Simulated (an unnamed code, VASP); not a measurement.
# Cross-check of Nb between VASP and the unnamed code

Wanted: the spread between two codes on one cell, functional and k mesh. The cell is taken from a series of runs on this material, whose earlier steps may have relaxed, scaled, displaced or heated it; both programs get it as it stands.

Main program and level: unnamed code; plane waves, with VASP 6.6.1 beside it; PBEsol.

## Step 1: The starting structure

The cell holds 5 atoms: 5 Nb. Cell: a = 2.730 Å, b = 2.730 Å, c = 42.468 Å, α = 90.0°, β = 90.0°, γ = 72.7°. Vacuum lies along c.

As a file:

```xyz
5
Lattice="1.6182 2.1985 0.0000 -1.6182 2.1985 0.0000 0.0000 0.0000 42.4676" Properties=species:S:1:pos:R:3
Nb    0.0000    0.0000    6.4099
Nb    0.0000    2.1985    8.7519
Nb    0.0000    0.0000   11.1669
Nb    0.0000    2.1985   13.5819
Nb    0.0000    0.0000   15.9239
```

## Step 2: VASP: zone-centre phonons, PBEsol

Second derivatives magnify differences that forces hide, and they need a tight electronic threshold.

Lines of VASP's logs that name or quote its potential files are left out.

The input, INCAR:

```
SYSTEM = Nb
PREC = Accurate
ENCUT = 500
EDIFF = 1E-08
NELM = 120
ISMEAR = 1
SIGMA = 0.15
LREAL = .FALSE.
ALGO = Normal
GGA = PS
NBANDS = 40
LASPH = .TRUE.
LORBIT = 11
LWAVE = .FALSE.
LCHARG = .FALSE.
ISIF = 2
IBRION = 8
GGA_COMPAT = .FALSE.
NELMDL = -8
KPAR = 2
```

The input, POSCAR:

```
Nb
1.0
    1.6182366472      2.1985109740      0.0000000000
   -1.6182366472      2.1985109740      0.0000000000
    0.0000000000      0.0000000000     42.4675810856
Nb
5
Direct
    0.0000000000      0.0000000000      0.1509355756
    0.5000000000      0.5000000000      0.2060844006
    0.0000000000      0.0000000000      0.2629512846
    0.5000000000      0.5000000000      0.3198181686
    0.0000000000      0.0000000000      0.3749669936
```

The input, KPOINTS:

```
Automatic mesh
0
Gamma
12 12 1
0 0 0
```

Potentials, in the order of the species: Nb_sv (PBE family, release 64).

Run with:

```
> mpirun -np 2 vasp_std
```

Numbers of over 12 decimals in the logs are rounded to 6 here.

The log of the run:

```text
[banner, memory and clock lines left out]
running    2 mpi-ranks, on    1 nodes
 distrk:  each k-point on    1 cores,    2 groups
 distr:  one band on    1 cores,    1 groups

 POSCAR found type information on POSCAR Nb
 POSCAR found :  1 types and       5 ions
|                                                                             |
|               ----> ADVICE to this user running VASP <----                  |
|                                                                             |
|     You enforced a specific xc type in the INCAR file but a different       |
|     [... a line on the potential file left out ...]
|     I HOPE YOU KNOW WHAT YOU ARE DOING!                                     |
|                                                                             |

 LDA part: xc-table for (Slater+PW92), standard interpolation
 POSCAR, INCAR and KPOINTS ok, starting setup
 FFT: planning ... GRIDC
 FFT: planning ... GRID_SOFT
 FFT: planning ... GRID
 WAVECAR not read
 entering main loop
       N       E                     dE             d eps       ncg     rms          rms(c)
DAV:   1     0.675894875245E+03    0.67589E+03   -0.36021E+04  4712   0.139E+03
DAV:   2     0.111808894532E+02   -0.66471E+03   -0.64982E+03  4480   0.547E+02
DAV:   3    -0.498113947763E+02   -0.60992E+02   -0.59436E+02  5344   0.109E+02
DAV:   4    -0.567672062675E+02   -0.69558E+01   -0.68707E+01  6064   0.378E+01
DAV:   5    -0.572595409077E+02   -0.49233E+00   -0.48527E+00  5656   0.847E+00
DAV:   6    -0.572794265184E+02   -0.19886E-01   -0.19220E-01  6160   0.167E+00
DAV:   7    -0.572808457083E+02   -0.14192E-02   -0.13911E-02  5696   0.296E-01
DAV:   8    -0.572810802390E+02   -0.23453E-03   -0.23064E-03  6088   0.763E-02    0.182E+01
DAV:   9    -0.734191978838E+02   -0.16138E+02   -0.90809E+01  5640   0.519E+01    0.203E+01
DAV:  10    -0.595160199565E+02    0.13903E+02   -0.14721E+02  5504   0.450E+01    0.109E+01
DAV:  11    -0.530100784545E+02    0.65059E+01   -0.31225E+01  5784   0.240E+01    0.451E+00
DAV:  12    -0.528233405331E+02    0.18674E+00   -0.34170E+00  5720   0.768E+00    0.300E+00
DAV:  13    -0.528134245713E+02    0.99160E-02   -0.20532E-01  5704   0.276E+00    0.265E+00
DAV:  14    -0.527486238889E+02    0.64801E-01   -0.14440E-01  5488   0.297E+00    0.173E+00
[...]
DAV:  30    -0.527092747353E+02   -0.15243E-05   -0.16758E-08  2960   0.572E-04    0.290E-04
DAV:  31    -0.527092754376E+02   -0.70223E-06   -0.10675E-08  2840   0.527E-04    0.167E-04
DAV:  32    -0.527092758936E+02   -0.45600E-06   -0.80079E-09  2848   0.406E-04    0.778E-05
DAV:  33    -0.527092760544E+02   -0.16082E-06   -0.32967E-09  2776   0.274E-04    0.893E-05
DAV:  34    -0.527092761101E+02   -0.55738E-07   -0.50806E-10  2696   0.244E-04    0.367E-05
DAV:  35    -0.527092761276E+02   -0.17526E-07    0.13680E-10  2640   0.138E-04    0.171E-05
DAV:  36    -0.527092761434E+02   -0.15734E-07    0.23146E-10  2624   0.122E-04    0.214E-05
DAV:  37    -0.527092761515E+02   -0.81391E-08    0.41650E-10  2608   0.929E-05
   1 F= -.52709276E+02 E0= -.52708876E+02  d E =-.119975E-02
 Linear response reoptimize wavefunctions to high precision
DAV:   1    -0.527092761544E+02   -0.28840E-08    0.49822E-10  2632   0.799E-05
DAV:   2    -0.527092761544E+02    0.00000E+00    0.55341E-10  2608   0.588E-05
 Linear response DOF=           9
 Linear response progress:
  Degree of freedom:   1/  9
       N       E                     dE             d eps       ncg     rms          rms(c)
[...]
RMM:  22    -0.735399213105E+00    0.43828E-07    0.18080E-07  7794   0.950E-04    0.454E-05
RMM:  23    -0.735399325419E+00   -0.11231E-06    0.78035E-08  7898   0.884E-04    0.554E-05
RMM:  24    -0.735399323219E+00    0.22003E-08    0.24660E-07  7985   0.825E-04    0.543E-05
RMM:  25    -0.735399520602E+00   -0.19738E-06   -0.79953E-07  8073   0.782E-04    0.574E-05
RMM:  26    -0.735399527079E+00   -0.64765E-08   -0.37259E-07  8237   0.744E-04    0.576E-05
 first order change of Fermi-energy  -0.24094E+00
 force on displaced ion       2 direction 3 :   0.000  -0.000  -8.412
 Linear response progress:
  Degree of freedom:   7/  9
       N       E                     dE             d eps       ncg     rms          rms(c)
RMM:   1    -0.505027459419E+00   -0.50503E+00    0.57941E+00  3818   0.176E+01
RMM:   2    -0.415466658453E+00    0.89561E-01   -0.49727E-01  5149   0.292E+00    0.242E-01
RMM:   3    -0.417743981707E+00   -0.22773E-02   -0.31380E-02  6413   0.715E-01    0.126E-01
RMM:   4    -0.418047919906E+00   -0.30394E-03   -0.92338E-03  8134   0.267E-01    0.270E-02
RMM:   5    -0.418337801435E+00   -0.28988E-03   -0.19155E-03  7992   0.111E-01    0.192E-02
RMM:   6    -0.418338040592E+00   -0.23916E-06   -0.58804E-04  7643   0.619E-02    0.202E-02
RMM:   7    -0.418280914464E+00    0.57126E-04   -0.23915E-04  7344   0.403E-02    0.485E-03
RMM:   8    -0.418206383054E+00    0.74531E-04   -0.11290E-04  8587   0.214E-02    0.186E-03
RMM:   9    -0.418197507494E+00    0.88756E-05   -0.52568E-05  7532   0.140E-02    0.122E-03
RMM:  10    -0.418203415865E+00   -0.59084E-05   -0.33886E-05  8956   0.885E-03    0.111E-03
RMM:  11    -0.418210271505E+00   -0.68556E-05   -0.15436E-05  8055   0.597E-03    0.710E-04
RMM:  12    -0.418236103563E+00   -0.25832E-04   -0.10973E-05  6835   0.555E-03    0.698E-04
RMM:  13    -0.418225902623E+00    0.10201E-04   -0.43033E-06  6598   0.378E-03    0.314E-04
RMM:  14    -0.418228206906E+00   -0.23043E-05   -0.39745E-06  8773   0.232E-03    0.255E-04
[...]
RMM:  28    -0.418233605348E+00    0.78686E-06   -0.57905E-08  7715   0.426E-04    0.574E-05
RMM:  29    -0.418233586949E+00    0.18400E-07   -0.92373E-08  8089   0.371E-04    0.508E-05
RMM:  30    -0.418233438922E+00    0.14803E-06   -0.33437E-08  7779   0.358E-04    0.396E-05
RMM:  31    -0.418233336559E+00    0.10236E-06   -0.45307E-08  7983   0.347E-04    0.300E-05
RMM:  32    -0.418233138173E+00    0.19839E-06   -0.22200E-08  7759   0.345E-04    0.147E-05
RMM:  33    -0.418233084470E+00    0.53703E-07   -0.17489E-08  8181   0.332E-04    0.981E-06
RMM:  34    -0.418233067005E+00    0.17465E-07   -0.43451E-09  8238   0.326E-04    0.797E-06
RMM:  35    -0.418233066470E+00    0.53521E-09   -0.77637E-09  7991   0.321E-04    0.757E-06
 first order change of Fermi-energy  -0.16273E-02
 force on displaced ion       3 direction 1 :  -3.632   0.000  -0.000
 Linear response progress:
  Degree of freedom:   8/  9
       N       E                     dE             d eps       ncg     rms          rms(c)
RMM:   1    -0.479849071110E+00   -0.47985E+00    0.59173E+00  3824   0.176E+01
RMM:   2    -0.389043292417E+00    0.90806E-01   -0.43011E-01  5179   0.274E+00    0.252E-01
RMM:   3    -0.390403788650E+00   -0.13605E-02   -0.28932E-02  6559   0.683E-01    0.131E-01
RMM:   4    -0.390465830189E+00   -0.62042E-04   -0.88092E-03  7977   0.257E-01    0.286E-02
RMM:   5    -0.390772678648E+00   -0.30685E-03   -0.17203E-03  7769   0.112E-01    0.438E-02
RMM:   6    -0.390704049710E+00    0.68629E-04   -0.53342E-04  7478   0.598E-02    0.188E-02
RMM:   7    -0.390575932669E+00    0.12812E-03   -0.22685E-04  7299   0.495E-02    0.955E-03
RMM:   8    -0.390508164456E+00    0.67768E-04   -0.10270E-04  7963   0.241E-02    0.487E-03
RMM:   9    -0.390491333615E+00    0.16831E-04   -0.43659E-05  7225   0.143E-02    0.164E-03
RMM:  10    -0.390482074698E+00    0.92589E-05   -0.23962E-05  7713   0.984E-03    0.144E-03
RMM:  11    -0.390492721270E+00   -0.10647E-04   -0.12779E-05  7794   0.678E-03    0.468E-04
RMM:  12    -0.390497409533E+00   -0.46883E-05   -0.62775E-06  8941   0.397E-03    0.191E-04
RMM:  13    -0.390501132516E+00   -0.37230E-05   -0.28717E-06  8691   0.252E-03    0.107E-04
RMM:  14    -0.390501926034E+00   -0.79352E-06   -0.18710E-06  8880   0.175E-03    0.947E-05
[...]
RMM:  19    -0.390503877553E+00    0.56721E-07   -0.92419E-08  8410   0.597E-04    0.910E-05
RMM:  20    -0.390504013698E+00   -0.13615E-06   -0.43650E-07  8057   0.532E-04    0.814E-05
RMM:  21    -0.390504041199E+00   -0.27501E-07   -0.96110E-08  8766   0.478E-04    0.887E-05
RMM:  22    -0.390504301079E+00   -0.25988E-06   -0.31787E-07  7553   0.454E-04    0.703E-05
RMM:  23    -0.390504572993E+00   -0.27191E-06   -0.65327E-08  7792   0.432E-04    0.425E-05
RMM:  24    -0.390504646614E+00   -0.73621E-07   -0.30680E-07  8246   0.398E-04    0.329E-05
RMM:  25    -0.390504635648E+00    0.10966E-07   -0.97532E-08  8083   0.375E-04    0.392E-05
RMM:  26    -0.390504675196E+00   -0.39548E-07   -0.28142E-07  8172   0.361E-04    0.364E-05
 first order change of Fermi-energy  -0.57406E-02
 force on displaced ion       3 direction 2 :   0.000  -3.509   0.000
 Linear response progress:
  Degree of freedom:   9/  9
       N       E                     dE             d eps       ncg     rms          rms(c)
RMM:   1    -0.809405677495E+00   -0.80941E+00    0.58409E+00  4079   0.181E+01
RMM:   2    -0.734298958565E+00    0.75107E-01   -0.49071E-01  5003   0.302E+00    0.259E-01
RMM:   3    -0.746360305452E+00   -0.12061E-01   -0.20461E-02  5999   0.774E-01    0.402E-01
RMM:   4    -0.742628390708E+00    0.37319E-02   -0.17672E-02  7428   0.371E-01    0.269E-01
RMM:   5    -0.738859165160E+00    0.37692E-02   -0.45554E-03  6540   0.253E-01    0.108E-01
RMM:   6    -0.738132086537E+00    0.72708E-03   -0.11694E-03  6411   0.155E-01    0.317E-02
RMM:   7    -0.737938257340E+00    0.19383E-03   -0.34847E-04  8116   0.655E-02    0.154E-02
RMM:   8    -0.737668221990E+00    0.27004E-03   -0.11104E-04  8275   0.359E-02    0.105E-02
RMM:   9    -0.737648507367E+00    0.19715E-04   -0.47232E-05  8691   0.206E-02    0.810E-03
RMM:  10    -0.737623718830E+00    0.24789E-04   -0.18075E-05  7926   0.151E-02    0.215E-03
RMM:  11    -0.737611170910E+00    0.12548E-04   -0.63761E-06  9082   0.820E-03    0.104E-03
RMM:  12    -0.737611504357E+00   -0.33345E-06   -0.22762E-06  9150   0.488E-03    0.464E-04
RMM:  13    -0.737615612537E+00   -0.41082E-05   -0.49165E-07  9161   0.323E-03    0.307E-04
RMM:  14    -0.737617238099E+00   -0.16256E-05   -0.78938E-07  9042   0.242E-03    0.127E-04
[...]
RMM:  24    -0.737619215331E+00    0.13285E-08   -0.63919E-07  8480   0.639E-04    0.135E-05
RMM:  25    -0.737619238395E+00   -0.23065E-07   -0.55561E-07  8103   0.606E-04    0.186E-05
RMM:  26    -0.737619237431E+00    0.96415E-09   -0.58206E-07  8421   0.576E-04    0.230E-05
RMM:  27    -0.737619251683E+00   -0.14252E-07   -0.49697E-07  8225   0.551E-04    0.252E-05
RMM:  28    -0.737619252612E+00   -0.92944E-09   -0.71395E-07  7909   0.531E-04    0.301E-05
RMM:  29    -0.737619264782E+00   -0.12170E-07   -0.54732E-07  8036   0.513E-04    0.305E-05
RMM:  30    -0.737619267716E+00   -0.29341E-08   -0.68133E-07  8202   0.499E-04    0.328E-05
RMM:  31    -0.737619274822E+00   -0.71065E-08   -0.52312E-07  8101   0.485E-04    0.339E-05
 first order change of Fermi-energy  -0.22773E-03
 force on displaced ion       3 direction 3 :   0.000   0.000  -8.162
 Linear response finished
```

(Part 1 of 2 ends here.)

[Lines on the potential files, build, host, timing and source positions are cut from VASP's logs without a mark.]

[Logs are printed without paths, hosts, clocks, repeated set-up lines and the standing remarks that a program may print on its own settings, such as how far it seeks lower states.]

[Hosts, paths, dates, database ids (printed as entryN), source tags and the programs' standing remarks are cut or masked in the printed files.]

[VASP runs that did not converge can be left out without a line of their own.]
